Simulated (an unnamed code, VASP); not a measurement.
# In3GaAs4 (alloy, x = 0.25, one random ordering in a cell of 16 atoms (invented)) in two plane-wave programs, part 2 of 2

Aim: how closely do two programs agree when they are given the same cell, functional and k mesh? The cell is generated by rule, not measured, and may not be a known phase. The cell is taken from a series of runs on this material, whose earlier steps may have relaxed, scaled, displaced or heated it; both programs get it as it stands.

VASP 6.6.1 and the unnamed code.

So far: The starting structure; VASP: relaxation of cell and atoms, r2SCAN.

**3. The unnamed code: relaxation of cell and atoms, r2SCAN**

Level of this step: the unnamed code beside VASP: Kohn-Sham DFT, plane waves, r2SCAN (unnamed code).

The unnamed code runs on its PAW soft_1 files.

The same cell, functional, mesh and smearing now go to the unnamed code, which takes its cutoff from its data sets.

Contents of input.yaml:

```yaml
crystal:
  lattice:
    - [4.2394114745, 0.0, 0.0]
    - [0.0, 4.2432525708, 6.0090075893]
    - [0.0, -4.2432525708, 6.0090075893]
  atoms:
    - { symbol: In, position: [0.0, 0.0006678813, 0.0006678813] }
    - { symbol: In, position: [0.5, 0.000602223, 0.4992006886] }
    - { symbol: In, position: [0.5, 0.4992006886, 0.000602223] }
    - { symbol: Ga, position: [0.0, 0.5002400959, 0.5002400959] }
    - { symbol: As, position: [0.5, 0.8750426159, 0.8750426159] }
    - { symbol: As, position: [0.0, 0.8595011353, 0.3802047223] }
    - { symbol: As, position: [0.0, 0.3802047223, 0.8595011353] }
    - { symbol: As, position: [0.5, 0.3845406377, 0.3845406377] }
kpoints:
  mp_grid: { grid: [8, 6, 6] }
hamiltonian:
  xc: r2scan
  pseudopotentials: { kind: paw, paw: { folder: soft_1 } }
scf:
  occupations: { method: fermi_dirac, width: 0.025 }
output:
  forces: true
  stress: true
  eigenvalues: true
  write_density: true
  write_potential: true
  elf: true
  volumetric_format: npy
relax:
  adjacent_minimum: "off"
  f_tol: 0.001
  max_steps: 60
  cell: { stress_tol: 0.01 }
```

On the command line:

```
dft run input.yaml --threads 4 --pin off --max-ram 10240MiB --backend cpu --events-out ev --progress --plain --runs-dir out
```

Numbers of over 12 decimals in the logs are rounded to 6 here.

Output:

```text
Engine: dft, x86_64-unknown-linux-gnu
Pseudopotentials: kind: paw
Pseudopotential: In, paw, valence charge 13, recommended cutoff 500 eV (meta_gga), soft_1/In.paw
Pseudopotential: Ga, paw, valence charge 13, recommended cutoff 500 eV (meta_gga), soft_1/Ga.paw
Pseudopotential: As, paw, valence charge 15, recommended cutoff 500 eV (meta_gga), soft_1/As.paw
Functional definition: r2SCAN
  parameter k0 = 0.174
  parameter k1 = 0.065
  parameter a1 = 4.9479
  exchange = r2scan_x(k0 = k0, k1 = k1, a1 = a1)
  correlation = r2scan_c
Crystal: 8 atoms, lattice volume = 216.191 Å³
Basis set: ecut = 500 eV, 5485 PW (Γ), exchange–correlation on 128×216×216 points (64 copies of the dense FFT grid, shifted against one another)
Bands: 68, of which v1, the nominal top of the filled ones, is band 56 counted from 1 (55 counted from 0)
Symmetry: 4 space group operations
Space group: Amm2 (ITA 38), of the structure as read, at distance tolerance 6.0e-5 Å
k-points: 65 of 288 (time reversal used)
Non-local potential: In, projectors of the file, l = 0: 2, l = 1: 2, l = 2: 2, l = 3: 1
Non-local potential: Ga, projectors of the file, l = 0: 2, l = 1: 2, l = 2: 3, l = 3: 1
Non-local potential: As, projectors of the file, l = 0: 2, l = 1: 2, l = 2: 3, l = 3: 1
PAW form: soft (Blöchl's): semilocal exchange-correlation on the pseudo side does not see the compensation charge
PAW frozen core: In, regenerated for the run's functional (the file was generated under x = pbe(κ = 0.804, μ = 0.219515), c = pbe(β = 0.066725))
PAW frozen core: Ga, regenerated for the run's functional (the file was generated under x = pbe(κ = 0.804, μ = 0.219515), c = pbe(β = 0.066725))
PAW frozen core: As, regenerated for the run's functional (the file was generated under x = pbe(κ = 0.804, μ = 0.219515), c = pbe(β = 0.066725))
PAW one-centre angular grid: In, 590 points (default); XC on 160 Gauss nodes
PAW one-centre angular grid: Ga, 590 points (default); XC on 160 Gauss nodes
PAW one-centre angular grid: As, 590 points (default); XC on 160 Gauss nodes
Initial density: superposition of atomic densities (chi_scale 0.1, normalization cell, long waves kept (reshape's long-wave potential 0.02 eV rms))
Initial wavefunctions: pseudopotential atomic-orbital guess
Functional: x = r2scan, c = r2scan; τ floored in thin density (d = 2e-4 eV/Å³)
iter 1 solved again at ethr=1.74e-3 eV; its pass at ethr=3.10e-3 eV (dr2=1.95e0 eV) is discarded
SCF iter   1: F=—  HF=-40087.318424 eV  |F-HF|=—  |Δ(HF+E_count)|=         —  Δρ=3.57e-2  dr2=1.95e0  dr2_τ=3.94e-2  ethr=1.74e-3  ⟨swp⟩=1.2  Hψ=22572  notcnv=0
preconditioner: auto → Resta (q_TF=auto, 2.445 Å⁻¹)  ε∞=3.1  [insulator: Δε(μ)=0.844 eV  Ē_g=14.890 eV  σ=0.025 eV  W_gap=0.51  n_scr=56 (ndim 8)  ℏωp=21.4 eV  f_vac=0.010  D(μ)=0.19/eV (n_scr^D=0)  ε∞_Penn≈3.1]
SCF iter   2: F=—  HF=-40087.335419 eV  |F-HF|=—  |Δ(HF+E_count)|=   1.70e-2  Δρ=2.03e-2  dr2=6.63e-1  dr2_τ=4.31e-3  ethr=1.74e-3  ⟨swp⟩=2.5  Hψ=5275  notcnv=0
preconditioner: auto → Kerker (q_TF=auto, 2.445 Å⁻¹)  [metal: Δε(μ)=0.044 eV  Ē_g=14.815 eV  σ=0.025 eV  W_gap=0.40  n_scr=56 (ndim 8)  ℏωp=21.4 eV  f_vac=0.026 (ignored in choosing the arm: the first look at the density read no void)  D(μ)=0.15/eV (n_scr^D=0)]
SCF iter   3: F=—  HF=-40087.358398 eV  |F-HF|=—  |Δ(HF+E_count)|=   2.30e-2  Δρ=3.12e-3  dr2=2.92e-2  dr2_τ=4.56e-4  ethr=5.92e-4  ⟨swp⟩=3.1  Hψ=8598  notcnv=0  defer=1
SCF iter   4: F=—  HF=-40087.343812 eV  |F-HF|=—  |Δ(HF+E_count)|=   1.46e-2  Δρ=2.03e-3  dr2=1.31e-2  dr2_τ=7.87e-5  ethr=2.61e-5  ⟨swp⟩=2.7  Hψ=8992  notcnv=0  defer=10
SCF iter   5: F=—  HF=-40087.345497 eV  |F-HF|=—  |Δ(HF+E_count)|=   1.68e-3  Δρ=5.91e-4  dr2=1.58e-3  dr2_τ=1.65e-5  ethr=1.17e-5  ⟨swp⟩=2.0  Hψ=7843  notcnv=0  defer=10
SCF iter   6: F=—  HF=-40087.345146 eV  |F-HF|=—  |Δ(HF+E_count)|=   3.51e-4  Δρ=3.06e-4  dr2=3.69e-4  dr2_τ=3.85e-6  ethr=1.41e-6  ⟨swp⟩=2.0  Hψ=7696  notcnv=0  defer=11
SCF iter   7: F=—  HF=-40087.345123 eV  |F-HF|=—  |Δ(HF+E_count)|=   2.35e-5  Δρ=1.44e-4  dr2=1.12e-4  dr2_τ=4.39e-7  ethr=3.29e-7  ⟨swp⟩=2.0  Hψ=7069  notcnv=0  defer=11
SCF iter   8: F=—  HF=-40087.345127 eV  |F-HF|=—  |Δ(HF+E_count)|=   4.68e-6  Δρ=4.37e-5  dr2=2.17e-5  dr2_τ=6.31e-8  ethr=1.00e-7  ⟨swp⟩=2.6  Hψ=7109  notcnv=0  defer=11
SCF iter   9: F=—  HF=-40087.345194 eV  |F-HF|=—  |Δ(HF+E_count)|=   6.70e-5  Δρ=2.83e-5  dr2=8.02e-6  dr2_τ=2.36e-8  ethr=1.94e-8  ⟨swp⟩=2.0  Hψ=8017  notcnv=0  defer=11
[...]
SCF iter   8: F=-40087.345195 eV  HF=-40087.345195 eV  |F-HF|=0.00e0  |Δ(HF+E_count)|=  1.16e-10  Δρ=1.56e-7  dr2=1.01e-10  dr2_τ=8.88e-13  ethr=1.00e-12  ⟨swp⟩=6.0  Hψ=20793  notcnv=0
SCF 3 converged in 8 iterations: F = -40087.345195 eV  dr2 = 1.01e-10
relax step   3: F+E_penalty+E_count = -40087.34519483 eV  Δ(F+E_penalty+E_count) = -2.208e-7 eV  max|allowed force component| = 2.918e-4 eV/Å  Δτ_max = 0.0002 Å  P = +0.000 GPa  Ω = 216.186 Å³  energy of the carried Pulay correction = +4.564e-7 eV  (8 SCF iters, dr2 threshold 2.34e-10 eV, accepted)
Initial wavefunctions: pseudopotential atomic-orbital guess (no wavefunctions were taken with the density)
iter 1 solved again at ethr=1.05e-7 eV; its pass at ethr=3.10e-3 eV (dr2=1.17e-4 eV) is discarded
SCF iter   1: F=—  HF=-40087.345126 eV  |F-HF|=—  |Δ(HF+E_count)|=         —  Δρ=4.61e-7  dr2=3.24e-10  dr2_τ=1.25e-11  ethr=1.05e-7  ⟨swp⟩=3.0  Hψ=29895  notcnv=0
eigensolver tolerance schedule: the retry pair's looser diagonalisation over-reported the residual by 361507.68 of it (diagonalisation noise at an unbounded share of the residual, at the tolerance the schedule requests for it); recorded, not acted on — ethr = c·dr2/N_el stays at c = 1.0e-1
SCF iter   2: F=—  HF=-40087.345195 eV  |F-HF|=—  |Δ(HF+E_count)|=   6.94e-5  Δρ=3.38e-7  dr2=2.22e-10  dr2_τ=7.37e-12  ethr=1.00e-12  ⟨swp⟩=3.1  Hψ=11716  notcnv=0
SCF iter   3: F=—  HF=-40087.345195 eV  |F-HF|=—  |Δ(HF+E_count)|=  1.75e-10  Δρ=1.95e-7  dr2=1.04e-10  dr2_τ=1.30e-12  ethr=1.00e-12  ⟨swp⟩=2.0  Hψ=4745  notcnv=0
SCF iter   4: F=—  HF=-40087.345195 eV  |F-HF|=—  |Δ(HF+E_count)|=  1.46e-11  Δρ=6.85e-8  dr2=2.76e-11  dr2_τ=2.95e-13  ethr=1.00e-12  ⟨swp⟩=2.0  Hψ=4745  notcnv=0
SCF iter   5: F=—  HF=-40087.345195 eV  |F-HF|=—  |Δ(HF+E_count)|=  7.28e-12  Δρ=1.12e-7  dr2=2.05e-11  dr2_τ=2.77e-13  ethr=1.00e-12  ⟨swp⟩=1.0  Hψ=4420  notcnv=0
SCF iter   6: F=—  HF=-40087.345195 eV  |F-HF|=—  |Δ(HF+E_count)|=  1.46e-11  Δρ=8.45e-8  dr2=1.30e-11  dr2_τ=1.68e-13  ethr=1.00e-12  ⟨swp⟩=1.0  Hψ=4420  notcnv=0
SCF iter   7: F=—  HF=-40087.345195 eV  |F-HF|=—  |Δ(HF+E_count)|=  7.28e-12  Δρ=4.41e-8  dr2=3.42e-12  dr2_τ=4.18e-14  ethr=1.00e-12  ⟨swp⟩=1.0  Hψ=4420  notcnv=0
SCF iter   8: F=-40087.345195 eV  HF=-40087.345195 eV  |F-HF|=2.18e-11  |Δ(HF+E_count)|=  7.28e-12  Δρ=1.49e-8  dr2=4.84e-13  dr2_τ=6.75e-15  ethr=1.00e-12  ⟨swp⟩=5.0  Hψ=16621  notcnv=0
SCF 4 converged in 8 iterations: F = -40087.345195 eV  dr2 = 4.84e-13
relax step   4: F+E_penalty+E_count = -40087.34519499 eV  Δ(F+E_penalty+E_count) = -1.577e-7 eV  max|allowed force component| = 2.934e-4 eV/Å  Δτ_max = 0.0000 Å  P = +0.000 GPa  Ω = 216.186 Å³  stress off target by 8.18e-4 GPa  SCF on the basis re-selected at this cell (its energy is not comparable with the rows above)  (8 SCF iters)
basis re-selected at this cell: Δ(F+E_penalty+E_count) = -1.577e-7 eV, ΔP = -0.000 GPa vs the last step (what re-selecting the basis moved, of the pressure what is left beyond the Pulay correction that the steps carried, after the strain that the cell walked since its last selection, with what the two solves' SCF thresholds leave and, on support functions, any second-order correction that the steps lacked; it is no m [...]
SCF converged after 8 iterations
Free energy (F): -40087.345195 eV
Harris-Foulkes:  -40087.345195 eV  (|F-HF|=2.18e-11)
Internal energy: -40087.344891 eV  (E = F + TS)
E sigma→0 (E₀):  -40087.345043 eV
Entropy (-TS):   -0.000304 eV (-0.038 meV/atom)
Fermi energy:    7.257296 eV
--- Per-component energies (eV) ---
  E_band       = -1375.753166
  E_kinetic    = 1156.170337
  E_local      = -14294.121325  (includes V_loc(G=0)·N_el)
  E_nonlocal   = -681.496877
  E_hartree    = 7419.322820
  E_xc         = -715.356147
  E_vxc        = -653.068971  (∫ρ·V_xc dr)
  E_paw        = -22813.842406  (= ΣΔE_a)
  E_vpaw       = -1780.922971  (= ΣTr[D̂ρ^β])
  E_aug_tail   = -0.000111  (compensation charges beyond the density's cutoff)
  E_vtau       = 39.041090  (kinetic-family band-sum trace: ∫τ·v_τ [+ j·A + Jᵃ·Aᵃ] dr)
  E_ewald      = -10154.435188
  E_core_change = -3.585994  (= ΣΔE_core)
  E_smearing   = -0.000304  (= −TS)
  E_closure    = 0.000000  (closes the sum)
  Σ components = -40087.345195   (vs F -40087.345195, Δ=0.00e0)
--- Forces (eV/Å), atoms counted from 1 ---
  atom   1  In    -0.00000000    -0.00000000    -0.00008553
  atom   2  In    -0.00000000     0.00020692     0.00005529
  atom   3  In    -0.00000000    -0.00020692     0.00005529
  atom   4  Ga     0.00000000     0.00000000     0.00029297
  atom   5  As     0.00000000     0.00000000    -0.00004608
  atom   6  As     0.00000000    -0.00024026    -0.00008929
  atom   7  As     0.00000000     0.00024026    -0.00008929
  atom   8  As     0.00000000     0.00000000    -0.00009698
  max |Σ_I F_I| component: 3.62e-6 eV/Å
--- Stress (GPa, compression-positive) ---
        0.000818      -0.000000       0.000000
       -0.000000      -0.000011       0.000000
        0.000000       0.000000       0.000215
  P = ⅓ Tr σ = 0.0003 GPa (0.003 kbar)
--- Band table (eV; the first three rows and the last of 65) ---
  k-point 0: bands = [... 52 lower, 6.3290, 7.1483, 7.1770, 7.2258, 7.2750, 8.3970, 8.5714, 9.0531, ... 8 higher]
  k-point 1: bands = [... 52 lower, 6.1850, 6.3152, 7.0920, 7.1349, 8.0254, 8.6495, 8.9929, 9.2601, ... 8 higher]
  k-point 2: bands = [... 52 lower, 6.3174, 6.4035, 6.8888, 6.9179, 8.2924, 8.9938, 9.4305, 9.8083, ... 8 higher]
  k-point 64: bands = [... 52 lower, 6.0181, 6.1855, 6.1905, 6.3174, 8.2664, 8.4961, 9.0456, 9.0538, ... 8 higher]
--- Relaxed structure (3 steps of the walk, 3 accepted, 1 SCFs on fresh bases) ---
  F+E_penalty+E_count = -40087.34519499 eV   max|allowed force component| = 2.934e-4 eV/Å   (the final SCF, on the basis selected at the relaxed cell)
  cell:  # Å, volume = 216.1864 Å³
    - [4.239672, 0, 0]
    - [0, 4.243313, 6.008431]
    - [0, -4.243313, 6.008431]
  atoms:
    - { symbol: In, position: [0, 0.000638524, 0.000638524] }
    - { symbol: In, position: [0.5, 0.000617252, 0.499205] }
    - { symbol: In, position: [0.5, 0.499205, 0.000617252] }
    - { symbol: Ga, position: [0, 0.500266, 0.500266] }
    - { symbol: As, position: [0.5, 0.875033, 0.875033] }
    - { symbol: As, position: [0, 0.859537, 0.380174] }
    - { symbol: As, position: [0, 0.380174, 0.859537] }
    - { symbol: As, position: [0.5, 0.384529, 0.384529] }
```

The job ended after 7.1 min (4 threads of Intel Xeon at 2.50GHz (Skylake/Cascade Lake), shared host; peak memory 1.6 GiB).

The column dr2 measures how far the density is from self-consistency, as an energy; F and HF (Harris–Foulkes) agree once it is small.

**4. Comparison**

Known differences besides the potentials themselves: VASP keeps PBE cores, the unnamed code makes them for the functional; the data sets hold 112 valence electrons in the unnamed code (on its PAW soft_1 files) and 72 in VASP; the cutoff is 500 eV in the unnamed code and 550 eV in VASP; the unnamed code adds a Pulay correction to the stress that steers its cell, VASP none. Total energies have different zeros and are not compared.

Compared:

```csv
quantity,unnamed code,VASP,difference
volume (Å³),216.19,216.34,-0.07 %
"edge a after relaxation, in the typed setting (Å)",4.240,4.240,-0.01 %
"edge b after relaxation, in the typed setting (Å)",7.356,7.358,-0.03 %
```

**5. Summary of results**

```yaml
difference_in_volume_relaxation_of_cell_and_atoms_r2scan: -0.070 %
```

In words: The difference in volume is -0.070 % (relaxation of cell and atoms, r2SCAN), within the 1.2 % picked in this series as the mark of a large difference, as far as the stopping tolerances let one tell. The data sets hold unlike numbers of valence electrons (112 in the unnamed code and 72 in VASP), so part of the differences may come from the potentials. How closely two codes agree says nothing of how well the functional describes the real material.

[Lines on the potential files, build, host, timing and source positions are cut from VASP's logs without a mark.]

[Logs are printed without paths, hosts, clocks, repeated set-up lines and the standing remarks that a program may print on its own settings, such as how far it seeks lower states.]

[Hosts, paths, dates, database ids (printed as entryN), source tags and the programs' standing remarks are cut or masked in the printed files.]

[VASP runs that did not converge can be left out without a line of their own.]
